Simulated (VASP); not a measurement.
OSZICAR of a VASP run on RbBr:

**OSZICAR**
```
       N       E                     dE             d eps       ncg     rms          rms(c)
DAV:   1    -0.358560770339E+02   -0.35856E+02   -0.65372E-05   768   0.295E-02    0.804E-03
DAV:   2    -0.358560752638E+02    0.17700E-05   -0.16221E-05   702   0.123E-02    0.307E-03
DAV:   3    -0.358560736749E+02    0.15890E-05   -0.29270E-06   648   0.582E-03    0.170E-03
DAV:   4    -0.358560725688E+02    0.11060E-05   -0.11933E-06   520   0.431E-03    0.902E-04
DAV:   5    -0.358560721060E+02    0.46284E-06   -0.70853E-07   479   0.295E-03
   1 F= -.35856072E+02 E0= -.35856072E+02  d E =-.102632E-14
```

Problem. Which electronic solver shows in the log?

Solution. It is blocked Davidson (ALGO = Normal, or the opening steps of other solvers). The INCAR had ALGO = Normal.

Problem. Can the final energy be trusted as converged?

Solution. Self-consistency was reached. It stopped with EDIFF = 1E-6, NELM = 100 (PBE GGA, plane waves, VASP's PBE PAW potentials (set 64)).

The cell is a thin slab with vacuum, built from RbBr (rock salt): (110) face.
